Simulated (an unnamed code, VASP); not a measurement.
# Cross-check of Si3Ge (alloy, x = 0.25, one random ordering in a cell of 16 atoms (invented)) between VASP and the unnamed code

Wanted: the spread between two codes on one cell, functional and k mesh. The cell is generated by rule, not measured, and may not be a known phase. The cell is taken from a series of runs on this material, whose earlier steps may have relaxed, scaled, displaced or heated it; both programs get it as it stands.

Calculated with the unnamed code; plane waves, with VASP 6.6.1 beside it; r2SCAN.

**1. Starting point**

Symmetry: C2, No. 5, monoclinic system. The conventional cell has a = 13.455 Å, b = 7.769 Å, c = 7.768 Å, α = 90.00°, β = 125.25°, γ = 90.00°. Si has 2 Si at 2.35 Å and 2 Ge at 2.39 to 2.40 Å nearest. Nearest to Si lie 3 Si at 2.35 to 2.37 Å and 1 Ge at 2.40 Å. Nearest to Si lie 3 Si at 2.36 to 2.37 Å and 1 Ge at 2.40 Å. Nearest to Si lie 3 Si at 2.35 to 2.36 Å and 1 Ge at 2.40 Å. Nearest to Si lie 2 Si at 2.35 to 2.36 Å and 2 Ge at 2.39 Å. Nearest to Si lie 4 Si at 2.36 to 2.38 Å. Farther neighbours are not listed.

**2. The unnamed code: relaxation of cell and atoms, r2SCAN**

The unnamed code runs on its PAW soft_1 files.

The relaxed volume is the usual yardstick between codes: in a stiff, nearly cubic crystal its relative difference is about their pressure difference at one cell divided by the bulk modulus.

File input.yaml:

```yaml
crystal:
  lattice:
    - [6.7273800666, -3.8847236251, 0.0006982086]
    - [6.7273800666, 3.8847236251, 0.0006982086]
    - [-4.4842614334, 0.0, 6.3435369413]
  atoms:
    - { symbol: Si, position: [0.1224424825, 0.0025902813, 0.9400907704] }
    - { symbol: Ge, position: [0.1250614864, 0.4999391565, 0.9373651301] }
    - { symbol: Si, position: [0.126192827, 0.4960684624, 0.436241582] }
    - { symbol: Ge, position: [0.1263624829, 0.0015531976, 0.4361240911] }
    - { symbol: Si, position: [0.6262425249, 0.496116854, 0.9363092667] }
    - { symbol: Si, position: [0.626253231, 0.0014521802, 0.9362593717] }
    - { symbol: Si, position: [0.622423156, 0.0025476046, 0.4400270876] }
    - { symbol: Si, position: [0.6251850889, 0.4998955431, 0.4373700634] }
    - { symbol: Si, position: [-0.0014521802, 0.373746769, 0.0637406283] }
    - { symbol: Si, position: [-0.0025902813, 0.8775575175, 0.0599092296] }
    - { symbol: Ge, position: [-0.0015531976, 0.8736375171, 0.5638759089] }
    - { symbol: Si, position: [-0.0025476046, 0.377576844, 0.5599729124] }
    - { symbol: Ge, position: [0.5000608435, 0.8749385136, 0.0626348699] }
    - { symbol: Si, position: [0.503883146, 0.3737574751, 0.0636907333] }
    - { symbol: Si, position: [0.5001044569, 0.3748149111, 0.5626299366] }
    - { symbol: Si, position: [0.5039315376, 0.873807173, 0.563758418] }
kpoints:
  mp_grid: { grid: [4, 4, 4] }
hamiltonian:
  xc: r2scan
  pseudopotentials: { kind: paw, paw: { folder: soft_1 } }
scf:
  occupations: { method: fixed }
output:
  forces: true
  stress: true
  eigenvalues: true
relax:
  adjacent_minimum: "off"
  f_tol: 0.001
  max_steps: 60
  cell: { stress_tol: 0.01 }
```

Started as:

```sh
$ dft run input.yaml --threads 4 --pin off --max-ram 10240MiB --backend cpu --events-out ev --progress --plain --runs-dir out
```

Numbers of over 12 decimals in the logs are rounded to 6 here.

Output:

```text
Engine: dft, x86_64-unknown-linux-gnu
Pseudopotentials: kind: paw
Pseudopotential: Si, paw, valence charge 4, recommended cutoff 500 eV (meta_gga), soft_1/Si.paw
Pseudopotential: Ge, paw, valence charge 14, recommended cutoff 500 eV (meta_gga), soft_1/Ge.paw
Functional definition: r2SCAN
  parameter k0 = 0.174
  parameter k1 = 0.065
  parameter a1 = 4.9479
  exchange = r2scan_x(k0 = k0, k1 = k1, a1 = a1)
  correlation = r2scan_c
Crystal: 16 atoms, lattice volume = 331.588 Å³
Basis set: ecut = 500 eV, 8393 PW (Γ), exchange–correlation on 240×240×240 points (64 copies of the dense FFT grid, shifted against one another)
Bands: 68, of which v1, the nominal top of the filled ones, is band 52 counted from 1 (51 counted from 0)
Symmetry: 2 space group operations
Space group: C2 (ITA 5), of the structure as read, at distance tolerance 6.9e-5 Å
k-points: 24 of 64 (time reversal used)
Non-local potential: Si, projectors of the file, l = 0: 2, l = 1: 2, l = 2: 1
Non-local potential: Ge, projectors of the file, l = 0: 2, l = 1: 2, l = 2: 3, l = 3: 1
PAW form: soft (Blöchl's): semilocal exchange-correlation on the pseudo side does not see the compensation charge
PAW frozen core: Si, regenerated for the run's functional (the file was generated under x = pbe(κ = 0.804, μ = 0.219515), c = pbe(β = 0.066725))
PAW frozen core: Ge, regenerated for the run's functional (the file was generated under x = pbe(κ = 0.804, μ = 0.219515), c = pbe(β = 0.066725))
PAW one-centre angular grid: Si, 302 points (default); XC on 160 Gauss nodes
PAW one-centre angular grid: Ge, 590 points (default); XC on 160 Gauss nodes
Initial density: superposition of atomic densities (chi_scale 0.1, normalization cell, long waves kept (reshape's long-wave potential 0.03 eV rms))
Initial wavefunctions: pseudopotential atomic-orbital guess
Functional: x = r2scan, c = r2scan; τ floored in thin density (d = 2e-4 eV/Å³)
SCF iter   1: F=—  HF=-24880.033064 eV  |F-HF|=—  |Δ(HF+E_count)|=         —  Δρ=4.41e-2  dr2=5.50e0  dr2_τ=8.75e-2  ethr=3.10e-3  ⟨swp⟩=5.0  Hψ=5918  notcnv=0  defer=292
preconditioner: auto → Resta (q_TF=auto, 2.249 Å⁻¹)  ε∞=4.6  [insulator: Δε(μ)=0.740 eV  Ē_g=8.653 eV  n_scr=58 (ndim 8)  ℏωp=16.3 eV  f_vac=0.000  ε∞_Penn≈4.6]
SCF iter   2: F=—  HF=-24880.133248 eV  |F-HF|=—  |Δ(HF+E_count)|=   1.00e-1  Δρ=2.69e-2  dr2=2.10e0  dr2_τ=5.56e-3  ethr=3.10e-3  ⟨swp⟩=2.0  Hψ=1980  notcnv=0  defer=308
SCF iter   3: F=—  HF=-24880.308475 eV  |F-HF|=—  |Δ(HF+E_count)|=   1.75e-1  Δρ=2.29e-3  dr2=2.82e-2  dr2_τ=2.68e-4  ethr=2.02e-3  ⟨swp⟩=3.0  Hψ=2215  notcnv=0  defer=308
SCF iter   4: F=—  HF=-24880.314928 eV  |F-HF|=—  |Δ(HF+E_count)|=   6.45e-3  Δρ=9.33e-4  dr2=2.45e-3  dr2_τ=3.25e-5  ethr=2.71e-5  ⟨swp⟩=3.0  Hψ=2732  notcnv=0  defer=336
SCF iter   5: F=—  HF=-24880.315591 eV  |F-HF|=—  |Δ(HF+E_count)|=   6.63e-4  Δρ=3.97e-4  dr2=5.80e-4  dr2_τ=8.97e-6  ethr=2.35e-6  ⟨swp⟩=2.0  Hψ=2694  notcnv=0  defer=336
SCF iter   6: F=—  HF=-24880.315008 eV  |F-HF|=—  |Δ(HF+E_count)|=   5.83e-4  Δρ=1.26e-4  dr2=5.48e-5  dr2_τ=3.60e-7  ethr=5.57e-7  ⟨swp⟩=2.0  Hψ=2662  notcnv=0  defer=336
SCF iter   7: F=—  HF=-24880.315089 eV  |F-HF|=—  |Δ(HF+E_count)|=   8.05e-5  Δρ=2.22e-5  dr2=1.41e-6  dr2_τ=1.39e-8  ethr=5.26e-8  ⟨swp⟩=2.0  Hψ=2880  notcnv=0  defer=309
SCF iter   8: F=—  HF=-24880.315089 eV  |F-HF|=—  |Δ(HF+E_count)|=   9.65e-8  Δρ=4.04e-6  dr2=4.35e-8  dr2_τ=6.07e-10  ethr=9.62e-11  ⟨swp⟩=17.7  Hψ=12704  notcnv=0
SCF iter   9: F=-24880.315089 eV  HF=-24880.315089 eV  |F-HF|=1.08e-8  |Δ(HF+E_count)|=   3.51e-8  Δρ=1.25e-6  dr2=4.97e-9  dr2_τ=1.02e-10  ethr=4.19e-11  ⟨swp⟩=4.0  Hψ=5433  notcnv=0
SCF 1 converged in 9 iterations: F = -24880.315089 eV  dr2 = 4.97e-9
  greatest PAW one-centre occupation: 0.998 electrons in one spin orbital (limit 2), on the Ge atom at site 10 (counted from 0), in its partial waves of l = 2
relax step   1: F+E_penalty+E_count = -24880.31508910 eV  Δ(F+E_penalty+E_count) = +0.000e0 eV  max|allowed force component| = 5.093e-4 eV/Å  Δτ_max = 0.0000 Å  P = -0.000 GPa  Ω = 331.588 Å³  (9 SCF iters, dr2 threshold 1.00e-7 eV, accepted)
Initial density: handed on by an earlier stage of this run
Initial wavefunctions: pseudopotential atomic-orbital guess (no wavefunctions were taken with the density)
iter 1 solved again at ethr=3.05e-7 eV; its pass at ethr=3.10e-3 eV (dr2=3.17e-4 eV) is discarded
SCF iter   1: F=—  HF=-24880.314983 eV  |F-HF|=—  |Δ(HF+E_count)|=         —  Δρ=1.42e-6  dr2=5.61e-9  dr2_τ=1.33e-10  ethr=3.05e-7  ⟨swp⟩=3.2  Hψ=9808  notcnv=0  defer=336
eigensolver tolerance schedule: the retry pair's looser diagonalisation over-reported the residual by 56517.75 of it (diagonalisation noise at an unbounded share of the residual, at the tolerance the schedule requests for it); recorded, not acted on — ethr = c·dr2/N_el stays at c = 1.0e-1
preconditioner: auto → Resta (q_TF=auto, 2.249 Å⁻¹)  ε∞=4.7  [insulator: Δε(μ)=0.681 eV  Ē_g=8.536 eV  n_scr=58 (ndim 8)  ℏωp=16.3 eV  f_vac=0.000  ε∞_Penn≈4.7]
SCF iter   2: F=—  HF=-24880.315089 eV  |F-HF|=—  |Δ(HF+E_count)|=   1.06e-4  Δρ=7.18e-7  dr2=1.22e-9  dr2_τ=5.18e-11  ethr=5.39e-12  ⟨swp⟩=4.0  Hψ=4442  notcnv=0  defer=331
SCF iter   3: F=—  HF=-24880.315089 eV  |F-HF|=—  |Δ(HF+E_count)|=  4.80e-10  Δρ=4.38e-7  dr2=5.28e-10  dr2_τ=4.75e-12  ethr=1.17e-12  ⟨swp⟩=2.5  Hψ=2603  notcnv=0  defer=331
SCF iter   4: F=—  HF=-24880.315089 eV  |F-HF|=—  |Δ(HF+E_count)|=  3.49e-10  Δρ=1.51e-7  dr2=6.60e-11  dr2_τ=7.26e-13  ethr=1.00e-12  ⟨swp⟩=2.1  Hψ=2671  notcnv=0  defer=331
SCF iter   5: F=-24880.315089 eV  HF=-24880.315089 eV  |F-HF|=0.00e0  |Δ(HF+E_count)|=  4.37e-11  Δρ=2.40e-8  dr2=2.93e-12  dr2_τ=4.54e-14  ethr=1.00e-12  ⟨swp⟩=18.4  Hψ=12965  notcnv=0
SCF 2 converged in 5 iterations: F = -24880.315089 eV  dr2 = 2.93e-12
relax step   2: F+E_penalty+E_count = -24880.31508910 eV  Δ(F+E_penalty+E_count) = -7.276e-9 eV  max|allowed force component| = 5.108e-4 eV/Å  Δτ_max = 0.0000 Å  P = -0.000 GPa  Ω = 331.588 Å³  stress off target by 2.20e-3 GPa  SCF on the basis re-selected at this cell (its energy is not comparable with the rows above)  (5 SCF iters)
basis re-selected at this cell: Δ(F+E_penalty+E_count) = -7.276e-9 eV, ΔP = +0.000 GPa vs the last step (what re-selecting the basis moved, of the pressure what is left beyond the Pulay correction that the steps carried, after the strain that the cell walked since its last selection, with what the two solves' SCF thresholds leave and, on support functions, any second-order correction that the steps lacked; it is no m [...]
SCF converged after 5 iterations
Free energy (F): -24880.315089 eV
Harris-Foulkes:  -24880.315089 eV  (|F-HF|=0.00e0)
Internal energy: -24880.315089 eV  (E = F + TS)
E sigma→0 (E₀):  -24880.315089 eV
Fermi energy:    6.726289 eV
--- Per-component energies (eV) ---
  E_band       = -641.415002
  E_kinetic    = 857.990181
  E_local      = -11277.359158  (includes V_loc(G=0)·N_el)
  E_nonlocal   = 1139.701107
  E_hartree    = 5358.431900
  E_xc         = -895.366785
  E_vxc        = -882.043471  (∫ρ·V_xc dr)
  E_paw        = -14327.458653  (= ΣΔE_a)
  E_vpaw       = -1234.419408  (= ΣTr[D̂ρ^β])
  E_aug_tail   = 0.000150  (compensation charges beyond the density's cutoff)
  E_vtau       = 37.851772  (kinetic-family band-sum trace: ∫τ·v_τ [+ j·A + Jᵃ·Aᵃ] dr)
  E_ewald      = -5730.993593
  E_core_change = -5.260240  (= ΣΔE_core)
  E_smearing   = -0.000000  (= −TS)
  E_closure    = 0.000000  (closes the sum)
  Σ components = -24880.315089   (vs F -24880.315089, Δ=0.00e0)
--- Forces (eV/Å), atoms counted from 1 ---
  atom   1  Si    -0.00001516     0.00003351     0.00009987
  atom   2  Ge    -0.00006333     0.00035450     0.00004506
  atom   3  Si     0.00008252     0.00004378    -0.00042663
  atom   4  Ge    -0.00038098    -0.00026573    -0.00035200
  atom   5  Si     0.00012649    -0.00020416    -0.00024848
  atom   6  Si     0.00012351    -0.00040259    -0.00013516
  atom   7  Si    -0.00004753     0.00051081    -0.00025151
  atom   8  Si     0.00032195    -0.00007044    -0.00012478
  atom   9  Si    -0.00012351    -0.00040259     0.00013516
  atom  10  Si     0.00001516     0.00003351    -0.00009987
  atom  11  Ge     0.00038098    -0.00026573     0.00035200
  atom  12  Si     0.00004753     0.00051081     0.00025151
  atom  13  Ge     0.00006333     0.00035450    -0.00004506
  atom  14  Si    -0.00012649    -0.00020416     0.00024848
  atom  15  Si    -0.00032195    -0.00007044     0.00012478
  atom  16  Si    -0.00008252     0.00004378     0.00042663
  max |Σ_I F_I| component: 6.60e-7 eV/Å
--- Stress (GPa, compression-positive) ---
       -0.001951       0.000000       0.001003
        0.000000      -0.001277      -0.000000
        0.001003      -0.000000       0.001856
  P = ⅓ Tr σ = -0.0005 GPa (-0.005 kbar)
--- Band table (eV; the first three rows and the last of 24) ---
  k-point 0: bands = [... 48 lower, 5.4990, 6.7093, 6.7166, 6.7263, 7.4069, 7.4163, 7.6007, 7.6174, ... 12 higher]
  k-point 1: bands = [... 48 lower, 5.5172, 5.5353, 6.3991, 6.4113, 7.6840, 7.7999, 7.9300, 8.2682, ... 12 higher]
  k-point 2: bands = [... 48 lower, 5.8750, 5.8751, 5.8839, 5.9034, 8.1765, 8.3078, 8.4510, 8.5604, ... 12 higher]
  k-point 23: bands = [... 48 lower, 5.8738, 5.8750, 5.8902, 5.8907, 8.3056, 8.3134, 8.4440, 8.4522, ... 12 higher]
--- Relaxed structure (1 steps of the walk, 1 accepted, 1 SCFs on fresh bases) ---
  F+E_penalty+E_count = -24880.31508910 eV   max|allowed force component| = 5.108e-4 eV/Å   (the final SCF, on the basis selected at the relaxed cell)
  cell:  # Å, volume = 331.5885 Å³
    - [6.7273800666, -3.8847236251, 0.0006982086]
    - [6.7273800666, 3.8847236251, 0.0006982086]
    - [-4.4842614334, 0.0, 6.3435369413]
  atoms:
    - { symbol: Si, position: [0.122442, 0.00259028, 0.940091] }
    - { symbol: Ge, position: [0.125061, 0.4999391565, 0.937365] }
    - { symbol: Si, position: [0.126193, 0.496068, 0.436241582] }
    - { symbol: Ge, position: [0.126362, 0.0015532, 0.4361240911] }
    - { symbol: Si, position: [0.6262425249, 0.496116854, 0.936309] }
    - { symbol: Si, position: [0.626253231, 0.00145218, 0.9362593717] }
    - { symbol: Si, position: [0.622423156, 0.0025476, 0.4400270876] }
    - { symbol: Si, position: [0.625185, 0.499896, 0.437370] }
    - { symbol: Si, position: [-0.00145218, 0.373746769, 0.063741] }
    - { symbol: Si, position: [-0.00259028, 0.8775575175, 0.0599092296] }
    - { symbol: Ge, position: [-0.0015532, 0.8736375171, 0.563876] }
    - { symbol: Si, position: [-0.0025476, 0.377576844, 0.5599729124] }
    - { symbol: Ge, position: [0.500061, 0.874939, 0.062635] }
    - { symbol: Si, position: [0.503883, 0.373757, 0.0636907333] }
    - { symbol: Si, position: [0.500104, 0.374815, 0.562630] }
    - { symbol: Si, position: [0.503932, 0.873807, 0.563758] }
```

Run time: 2.2 min. Hardware: 4 threads of Intel Xeon at 2.50GHz (Skylake/Cascade Lake), shared host; peak memory 1.8 GiB.

(Part 1 of 2 ends here.)

[Lines on the potential files, build, host, timing and source positions are cut from VASP's logs without a mark.]

[Logs are printed without paths, hosts, clocks, repeated set-up lines and the standing remarks that a program may print on its own settings, such as how far it seeks lower states.]

[Hosts, paths, dates, database ids (printed as entryN), source tags and the programs' standing remarks are cut or masked in the printed files.]

[VASP runs that did not converge can be left out without a line of their own.]
